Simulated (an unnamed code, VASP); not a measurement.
# TiTe2 in two plane-wave programs

Wanted: the spread between two codes on one cell, functional and k mesh. The cell is taken from a series of runs on this material, whose earlier steps may have relaxed, scaled, displaced or heated it; both programs get it as it stands.

Main program and level: unnamed code; plane waves, with VASP 6.6.1 beside it; PBE.

**1. The structure**

The cell holds 3 atoms: 1 Ti and 2 Te. Cell: a = 3.754 Å, b = 3.754 Å, c = 30.424 Å, α = 90.0°, β = 90.0°, γ = 120.0°. Vacuum lies along c.

Structure file:

```xyz
3
Lattice="3.7540 0.0000 0.0000 -1.8770 3.2510 0.0000 0.0000 0.0000 30.4240" Properties=species:S:1:pos:R:3
Ti    0.0000    0.0000   10.0000
Te    0.0000    2.1674   11.7419
Te    1.8770    1.0837    8.2581
```

**2. VASP: zone-centre phonons, PBE, pair 1**

Second derivatives magnify differences that forces hide, and they need a tight electronic threshold.

Lines of VASP's logs that name or quote its potential files are left out.

INCAR reads:

```
SYSTEM = TiTe2
PREC = Accurate
ENCUT = 500
EDIFF = 1E-08
NELM = 120
ISMEAR = 1
SIGMA = 0.2
LREAL = .FALSE.
ALGO = Normal
GGA = PE
NBANDS = 18
LASPH = .TRUE.
LORBIT = 11
LWAVE = .FALSE.
LCHARG = .FALSE.
ISIF = 2
IBRION = 8
GGA_COMPAT = .FALSE.
NELMDL = -8
KPAR = 2
```

POSCAR reads:

```
TiTe2
1.0
    3.7539879042      0.0000000000      0.0000000000
   -1.8769939521      3.2510488906      0.0000000000
    0.0000000000      0.0000000000     30.4240000000
Ti Te
1 2
Direct
    0.0000000000      0.0000000000      0.3286878780
    0.3333333333      0.6666666667      0.3859427272
    0.6666666667      0.3333333333      0.2714330288
```

KPOINTS reads:

```
Automatic mesh
0
Gamma
12 12 1
0 0 0
```

Potentials, in the order of the species: Ti_sv and Te (PBE family, release 64).

Command:

```
> mpirun -np 2 vasp_std
```

Numbers of over 12 decimals in the logs are rounded to 6 here.

Output:

```text
[banner, memory and clock lines left out]
running    2 mpi-ranks, on    1 nodes
 distrk:  each k-point on    1 cores,    2 groups
 distr:  one band on    1 cores,    1 groups

 POSCAR found type information on POSCAR TiTe
 POSCAR found :  2 types and       3 ions
 LDA part: xc-table for (Slater+PW92), standard interpolation
 POSCAR, INCAR and KPOINTS ok, starting setup
 FFT: planning ... GRIDC
 FFT: planning ... GRID_SOFT
 FFT: planning ... GRID
 WAVECAR not read
 entering main loop
       N       E                     dE             d eps       ncg     rms          rms(c)
DAV:   1     0.145529722205E+03    0.14553E+03   -0.99882E+03   836   0.944E+02
DAV:   2     0.104035294878E+01   -0.14449E+03   -0.14157E+03   922   0.219E+02
DAV:   3    -0.174365767549E+02   -0.18477E+02   -0.18293E+02  1254   0.699E+01
DAV:   4    -0.184490094804E+02   -0.10124E+01   -0.10079E+01   960   0.164E+01
DAV:   5    -0.185487954800E+02   -0.99786E-01   -0.99726E-01  1068   0.397E+00
DAV:   6    -0.185496267618E+02   -0.83128E-03   -0.83106E-03  1006   0.486E-01
DAV:   7    -0.185496502097E+02   -0.23448E-04   -0.23446E-04  1054   0.710E-02
DAV:   8    -0.185496503831E+02   -0.17339E-06   -0.17363E-06   998   0.714E-03    0.120E+01
DAV:   9    -0.186491728380E+02   -0.99522E-01   -0.39977E+01   788   0.400E+01    0.162E+01
DAV:  10    -0.166897006665E+02    0.19595E+01   -0.44736E+01   862   0.381E+01    0.642E+00
DAV:  11    -0.162851319888E+02    0.40457E+00   -0.14276E+00   766   0.830E+00    0.276E+00
DAV:  12    -0.162045969874E+02    0.80535E-01   -0.10556E+00   934   0.669E+00    0.159E+00
DAV:  13    -0.161962100611E+02    0.83869E-02   -0.31002E-01   842   0.423E+00    0.915E-01
DAV:  14    -0.161875308811E+02    0.86792E-02   -0.79590E-02   788   0.211E+00    0.302E-01
[...]
DAV:  26    -0.161869597408E+02   -0.35973E-05   -0.23824E-07   824   0.285E-03    0.113E-03
DAV:  27    -0.161869617327E+02   -0.19920E-05   -0.31743E-08   684   0.689E-04    0.909E-04
DAV:  28    -0.161869622076E+02   -0.47486E-06   -0.35418E-09   686   0.290E-04    0.666E-04
DAV:  29    -0.161869627465E+02   -0.53885E-06   -0.57682E-09   650   0.342E-04    0.153E-04
DAV:  30    -0.161869628997E+02   -0.15320E-06   -0.14353E-09   630   0.248E-04    0.170E-04
DAV:  31    -0.161869629221E+02   -0.22476E-07    0.54073E-10   490   0.964E-05    0.357E-05
DAV:  32    -0.161869629473E+02   -0.25163E-07    0.51540E-10   534   0.597E-05    0.274E-05
DAV:  33    -0.161869629494E+02   -0.20968E-08    0.71365E-10   436   0.460E-05
   1 F= -.16186963E+02 E0= -.16188304E+02  d E =0.402407E-02
 Linear response reoptimize wavefunctions to high precision
DAV:   1    -0.161869629529E+02   -0.35325E-08    0.71391E-10   514   0.297E-05
DAV:   2    -0.161869629530E+02   -0.30923E-10    0.73193E-10   440   0.105E-05
 Linear response DOF=           4
 Linear response progress:
  Degree of freedom:   1/  4
       N       E                     dE             d eps       ncg     rms          rms(c)
RMM:   1    -0.746802497986E+00   -0.74680E+00    0.10880E+01  1569   0.135E+02
RMM:   2    -0.702827465101E+00    0.43975E-01   -0.44533E-01  2656   0.510E+00    0.206E-01
RMM:   3    -0.699700363158E+00    0.31271E-02   -0.23808E-02  3059   0.111E+00    0.105E-01
RMM:   4    -0.700030696232E+00   -0.33033E-03   -0.15389E-02  3607   0.484E-01    0.378E-02
RMM:   5    -0.701410430969E+00   -0.13797E-02   -0.97299E-04  3673   0.162E-01    0.171E-02
RMM:   6    -0.701894138065E+00   -0.48371E-03   -0.28674E-04  3583   0.761E-02    0.155E-02
RMM:   7    -0.701946936996E+00   -0.52799E-04   -0.59660E-05  3573   0.391E-02    0.237E-03
RMM:   8    -0.701925162382E+00    0.21775E-04   -0.20967E-05  3990   0.183E-02    0.102E-03
RMM:   9    -0.701948706626E+00   -0.23544E-04   -0.87629E-06  3979   0.920E-03    0.412E-04
RMM:  10    -0.701953770556E+00   -0.50639E-05   -0.54694E-06  4086   0.499E-03    0.233E-04
RMM:  11    -0.701964471375E+00   -0.10701E-04   -0.41677E-06  3891   0.322E-03    0.130E-04
RMM:  12    -0.701961648351E+00    0.28230E-05   -0.26636E-06  4004   0.205E-03    0.549E-05
RMM:  13    -0.701961958349E+00   -0.31000E-06   -0.20687E-06  4116   0.144E-03    0.620E-05
RMM:  14    -0.701960318525E+00    0.16398E-05   -0.17388E-06  3970   0.108E-03    0.164E-04
RMM:  15    -0.701961137334E+00   -0.81881E-06   -0.15185E-06  3829   0.854E-04    0.117E-04
RMM:  16    -0.701961288215E+00   -0.15088E-06   -0.13160E-06  4122   0.682E-04    0.133E-04
RMM:  17    -0.701961291767E+00   -0.35527E-08   -0.12082E-06  4179   0.561E-04    0.144E-04
RMM:  18    -0.701961325776E+00   -0.34008E-07   -0.10701E-06  4129   0.476E-04    0.161E-04
RMM:  19    -0.701961344028E+00   -0.18252E-07   -0.93492E-07  4024   0.398E-04    0.171E-04
RMM:  20    -0.701961351645E+00   -0.76172E-08   -0.80268E-07  3694   0.341E-04    0.176E-04
RMM:  21    -0.701961510595E+00   -0.15895E-06   -0.76259E-07  3674   0.302E-04    0.182E-04
 first order change of Fermi-energy  -0.85325E-03
 force on displaced ion       1 direction 1 :  -3.589   0.000   0.000
 Linear response progress:
  Degree of freedom:   2/  4
       N       E                     dE             d eps       ncg     rms          rms(c)
RMM:   1    -0.772042822458E+00   -0.77204E+00    0.21771E+01   692   0.141E+02
RMM:   2    -0.731825263728E+00    0.40218E-01   -0.33490E-01  1122   0.419E+00    0.231E-01
RMM:   3    -0.728575053802E+00    0.32502E-02   -0.27234E-02  1289   0.101E+00    0.121E-01
RMM:   4    -0.728865568179E+00   -0.29051E-03   -0.17298E-02  1422   0.446E-01    0.519E-02
RMM:   5    -0.729986295753E+00   -0.11207E-02   -0.91032E-04  1571   0.148E-01    0.270E-02
RMM:   6    -0.730638829282E+00   -0.65253E-03   -0.36028E-04  1394   0.763E-02    0.455E-03
RMM:   7    -0.730684684297E+00   -0.45855E-04   -0.80500E-05  1578   0.332E-02    0.348E-03
RMM:   8    -0.730682091177E+00    0.25931E-05   -0.47486E-05  1535   0.202E-02    0.194E-03
RMM:   9    -0.730695580933E+00   -0.13490E-04   -0.30302E-05  1579   0.127E-02    0.585E-04
RMM:  10    -0.730708675662E+00   -0.13095E-04   -0.24679E-05  1627   0.874E-03    0.269E-04
RMM:  11    -0.730712839541E+00   -0.41639E-05   -0.17670E-05  1557   0.674E-03    0.164E-04
RMM:  12    -0.730710330986E+00    0.25086E-05   -0.14999E-05  1572   0.555E-03    0.108E-04
RMM:  13    -0.730709255115E+00    0.10759E-05   -0.11290E-05  1569   0.469E-03    0.151E-04
RMM:  14    -0.730710892763E+00   -0.16376E-05   -0.87286E-06  1694   0.390E-03    0.227E-04
[...]
RMM:  23    -0.730711740483E+00   -0.39674E-07   -0.17521E-06  1640   0.151E-03    0.125E-04
RMM:  24    -0.730711729726E+00    0.10757E-07   -0.16322E-06  1543   0.138E-03    0.151E-04
RMM:  25    -0.730711625638E+00    0.10409E-06   -0.14241E-06  1554   0.127E-03    0.189E-04
RMM:  26    -0.730711691699E+00   -0.66060E-07   -0.13616E-06  1618   0.118E-03    0.238E-04
RMM:  27    -0.730711738320E+00   -0.46621E-07   -0.10498E-06  1505   0.107E-03    0.276E-04
RMM:  28    -0.730711681513E+00    0.56807E-07   -0.85093E-07  1617   0.100E-03    0.271E-04
RMM:  29    -0.730711714417E+00   -0.32904E-07   -0.87876E-07  1433   0.919E-04    0.305E-04
RMM:  30    -0.730711668940E+00    0.45477E-07   -0.58378E-07  1871   0.879E-04    0.271E-04
 first order change of Fermi-energy   0.29282E-03
 force on displaced ion       1 direction 3 :  -0.000   0.000 -10.161
 Linear response progress:
  Degree of freedom:   3/  4
       N       E                     dE             d eps       ncg     rms          rms(c)
RMM:   1    -0.422809250077E-01   -0.42281E-01    0.14694E-02  6394   0.106E+00
RMM:   2    -0.409961643165E-01    0.12848E-02   -0.39992E-03  5507   0.334E-01    0.724E-02
RMM:   3    -0.411781190195E-01   -0.18195E-03   -0.72872E-04  6125   0.124E-01    0.398E-02
RMM:   4    -0.412530343662E-01   -0.74915E-04   -0.14390E-04  6708   0.504E-02    0.311E-02
RMM:   5    -0.413880293701E-01   -0.13500E-03   -0.40474E-05  5931   0.340E-02    0.441E-03
RMM:   6    -0.413820882614E-01    0.59411E-05   -0.11649E-05  6508   0.140E-02    0.323E-03
RMM:   7    -0.413801452085E-01    0.19431E-05   -0.32925E-06  6326   0.747E-03    0.218E-03
RMM:   8    -0.413784737028E-01    0.16715E-05   -0.62680E-07  6224   0.412E-03    0.419E-04
RMM:   9    -0.413789119802E-01   -0.43828E-06   -0.13709E-06  7047   0.198E-03    0.214E-04
RMM:  10    -0.413789594344E-01   -0.47454E-07    0.76614E-07  7158   0.899E-04    0.109E-04
RMM:  11    -0.413790172154E-01   -0.57781E-07   -0.27275E-07  7010   0.478E-04    0.418E-05
RMM:  12    -0.413789580509E-01    0.59165E-07    0.33187E-07  7153   0.266E-04    0.153E-05
RMM:  13    -0.413789767338E-01   -0.18683E-07   -0.19129E-07  7139   0.144E-04    0.111E-05
RMM:  14    -0.413789845079E-01   -0.77741E-08    0.96641E-08  7035   0.830E-05    0.314E-06
 first order change of Fermi-energy   0.32731E-03
 force on displaced ion       2 direction 1 :  -2.897  -0.001   0.000
 Linear response progress:
  Degree of freedom:   4/  4
       N       E                     dE             d eps       ncg     rms          rms(c)
RMM:   1    -0.821426117854E-01   -0.82143E-01    0.36117E-02  1604   0.123E+00
RMM:   2    -0.805363992960E-01    0.16062E-02   -0.47607E-03  1463   0.356E-01    0.117E-01
RMM:   3    -0.807387023097E-01   -0.20230E-03   -0.92384E-04  1340   0.209E-01    0.115E-01
RMM:   4    -0.806570754577E-01    0.81627E-04   -0.41755E-04  1336   0.158E-01    0.525E-02
RMM:   5    -0.806748579447E-01   -0.17782E-04   -0.11765E-04  1446   0.658E-02    0.378E-02
RMM:   6    -0.807331305054E-01   -0.58273E-04   -0.44201E-05  1433   0.464E-02    0.967E-03
RMM:   7    -0.807285422846E-01    0.45882E-05   -0.16914E-05  1623   0.227E-02    0.562E-03
RMM:   8    -0.807285812477E-01   -0.38963E-07   -0.62370E-06  1695   0.106E-02    0.309E-03
RMM:   9    -0.807283147889E-01    0.26646E-06   -0.93949E-07  1634   0.526E-03    0.140E-03
RMM:  10    -0.807294060928E-01   -0.10913E-05   -0.25526E-06  1695   0.269E-03    0.578E-04
RMM:  11    -0.807297751910E-01   -0.36910E-06    0.11807E-06  1633   0.146E-03    0.444E-04
RMM:  12    -0.807297367172E-01    0.38474E-07   -0.77385E-07  1681   0.741E-04    0.106E-04
RMM:  13    -0.807299147772E-01   -0.17806E-06   -0.54261E-07  1631   0.407E-04    0.895E-05
RMM:  14    -0.807301333484E-01   -0.21857E-06   -0.49021E-07  1560   0.265E-04    0.959E-05
RMM:  15    -0.807302808823E-01   -0.14753E-06   -0.32723E-07  1624   0.152E-04    0.471E-05
RMM:  16    -0.807303622021E-01   -0.81320E-07    0.23977E-08  1688   0.887E-05    0.198E-05
RMM:  17    -0.807304392763E-01   -0.77074E-07   -0.28775E-08  1573   0.704E-05    0.953E-06
RMM:  18    -0.807304385988E-01    0.67745E-09   -0.45045E-08  1737   0.339E-05    0.602E-06
 first order change of Fermi-energy   0.27161E+00
 force on displaced ion       2 direction 3 :   0.000  -0.000  -6.755
 Linear response finished
```

Parts of OUTCAR (step 2):

```text
ion  position               nearest neighbor table
   1  0.000  0.000  0.329-   3 2.78   2 2.78   3 2.78   2 2.78   3 2.78   2 2.78
   2  0.333  0.667  0.386-   1 2.78   1 2.78   1 2.78
   3  0.667  0.333  0.271-   1 2.78   1 2.78   1 2.78

  LATTYP: Found a hexagonal cell.
 ALAT       =     3.7539879042
 C/A-ratio  =     8.1044480633

 Subroutine GETGRP returns: Found 12 space group operations
 (whereof  6 operations were pure point group operations)

The static configuration has the point symmetry C_3v.
 The point group associated with its full space group is D_3d.

 Found     19 irreducible k-points:

   k-points           NKPTS =     19   k-points in BZ     NKDIM =     19   number of bands    NBANDS=     18

   dimension x,y,z NGX =    28 NGY =   28 NGZ =  224
   dimension x,y,z NGXF=    56 NGYF=   56 NGZF=  448

   ENCUT  =  500.0 eV  36.75 Ry    6.06 a.u.   6.84  6.84 55.47*2*pi/ulx,y,z

   NELECT =      24.0000    total number of electrons

 k-points in reciprocal lattice and weights: Automatic mesh
   0.00000000  0.00000000  0.00000000       0.007
   0.08333333  0.00000000  0.00000000       0.042
   0.16666667  0.00000000  0.00000000       0.042
   0.25000000 -0.00000000  0.00000000       0.042
   0.33333333  0.00000000  0.00000000       0.042
   0.41666667 -0.00000000  0.00000000       0.042
   0.50000000 -0.00000000  0.00000000       0.021
   0.08333333  0.08333333  0.00000000       0.042
   0.16666667  0.08333333  0.00000000       0.083
[...]
0.33333333  0.25000000  0.00000000       0.083
   0.33333333  0.33333333  0.00000000       0.014

 average (electrostatic) potential at core
       1 -83.9388       2 -96.3702       3 -96.3702

  Total       -0.0074725     -0.0074725      0.0189200      0.0000000     -0.0000000      0.0000000
  in kB       -0.0322438     -0.0322438      0.0816391      0.0000000     -0.0000000      0.0000000
  external PRESSURE =       0.0057172 kB  Pullay stress =       0.0000000 kB

  energy-cutoff  :      500.00
  volume of cell :      371.31
      direct lattice vectors                 reciprocal lattice vectors
     3.753987904  0.000000000  0.000000000     0.266383384  0.153796518  0.000000000
    -1.876993952  3.251048891  0.000000000     0.000000000  0.307593036  0.000000000
     0.000000000  0.000000000 30.424000000     0.000000000  0.000000000  0.032868788

 POSITION                                       TOTAL-FORCE (eV/Angst)
 -----------------------------------------------------------------------------------
      0.00000      0.00000     10.00000        -0.000000      0.000000     -0.000000
     -0.00000      2.16737     11.74192        -0.000000      0.000000      0.009182
      1.87699      1.08368      8.25808         0.000000     -0.000000     -0.009182
 -----------------------------------------------------------------------------------
    total drift:                                0.000000      0.000000     -0.000060

 Eigenvectors and eigenvalues of the dynamical matrix
 ----------------------------------------------------

   1 f  =    7.850191 THz    49.324206 2PiTHz  261.854192 cm-1    32.465767 meV
             X         Y         Z           dx          dy          dz
      0.000000  0.000000 10.000000     0.000000    0.000000    0.917414
     -0.000000  2.167366 11.741922     0.000000    0.000000   -0.281382
      1.876994  1.083683  8.258078    -0.000000   -0.000000   -0.281382

   2 f  =    4.663744 THz    29.303166 2PiTHz  155.565746 cm-1    19.287686 meV
             X         Y         Z           dx          dy          dz
      0.000000  0.000000 10.000000     0.000003    0.917737   -0.000000
     -0.000000  2.167366 11.741922    -0.000001   -0.280855    0.000000
      1.876994  1.083683  8.258078    -0.000001   -0.280855   -0.000000

   3 f  =    4.663744 THz    29.303166 2PiTHz  155.565746 cm-1    19.287686 meV
             X         Y         Z           dx          dy          dz
      0.000000  0.000000 10.000000    -0.917737    0.000003   -0.000000
     -0.000000  2.167366 11.741922     0.280855   -0.000001    0.000000
      1.876994  1.083683  8.258078     0.280855   -0.000001    0.000000

   4 f  =    4.014571 THz    25.224296 2PiTHz  133.911686 cm-1    16.602926 meV
             X         Y         Z           dx          dy          dz
      0.000000  0.000000 10.000000     0.000000    0.000000   -0.000000
     -0.000000  2.167366 11.741922     0.000000   -0.000000   -0.707107
      1.876994  1.083683  8.258078    -0.000000   -0.000000    0.707107

   5 f  =    2.769043 THz    17.398409 2PiTHz   92.365326 cm-1    11.451836 meV
             X         Y         Z           dx          dy          dz
      0.000000  0.000000 10.000000    -0.000000   -0.000000   -0.000000
     -0.000000  2.167366 11.741922     0.000001   -0.707107   -0.000000
      1.876994  1.083683  8.258078    -0.000001    0.707107   -0.000000

   6 f  =    2.769043 THz    17.398409 2PiTHz   92.365326 cm-1    11.451836 meV
             X         Y         Z           dx          dy          dz
      0.000000  0.000000 10.000000     0.000000   -0.000000   -0.000000
     -0.000000  2.167366 11.741922     0.707107    0.000001   -0.000000
      1.876994  1.083683  8.258078    -0.707107   -0.000001   -0.000000

   7 f/i=    0.001404 THz     0.008822 2PiTHz    0.046834 cm-1     0.005807 meV
             X         Y         Z           dx          dy          dz
      0.000000  0.000000 10.000000    -0.378197   -0.121350    0.000000
     -0.000000  2.167366 11.741922    -0.617909   -0.198265    0.000000
      1.876994  1.083683  8.258078    -0.617909   -0.198265    0.000000

   8 f/i=    0.001404 THz     0.008822 2PiTHz    0.046834 cm-1     0.005807 meV
             X         Y         Z           dx          dy          dz
      0.000000  0.000000 10.000000    -0.121350    0.378197   -0.000000
     -0.000000  2.167366 11.741922    -0.198265    0.617909   -0.000000
      1.876994  1.083683  8.258078    -0.198265    0.617909   -0.000000

   9 f/i=    0.004023 THz     0.025275 2PiTHz    0.134183 cm-1     0.016637 meV
             X         Y         Z           dx          dy          dz
      0.000000  0.000000 10.000000    -0.000000    0.000000    0.397935
     -0.000000  2.167366 11.741922    -0.000000    0.000000    0.648709
      1.876994  1.083683  8.258078    -0.000000    0.000000    0.648709

 ELASTIC MODULI CONTR FROM IONIC RELAXATION (kBar)
 Direction    XX          YY          ZZ          XY          YZ          ZX
 --------------------------------------------------------------------------------
 XX         -60.3271    -41.4137   -105.8069      0.0000     32.3925     -0.0000
 YY         -41.4137    -60.3271   -105.8069     -0.0000    -32.3925      0.0000
 ZZ        -105.8069   -105.8069   -220.0709     -0.0000     -0.0000      0.0000
 XY           0.0000     -0.0000     -0.0000     -9.4567     -0.0000     27.2947
 YZ          32.3925    -32.3925     -0.0000     -0.0000   -110.9563      0.0000
 ZX          -0.0000      0.0000      0.0000     27.2947      0.0000    -78.7803
 --------------------------------------------------------------------------------
```

[end of part 1 of 2]

[Lines on the potential files, build, host, timing and source positions are cut from VASP's logs without a mark.]

[Logs are printed without paths, hosts, clocks, repeated set-up lines and the standing remarks that a program may print on its own settings, such as how far it seeks lower states.]

[Hosts, paths, dates, database ids (printed as entryN), source tags and the programs' standing remarks are cut or masked in the printed files.]

[VASP runs that did not converge can be left out without a line of their own.]
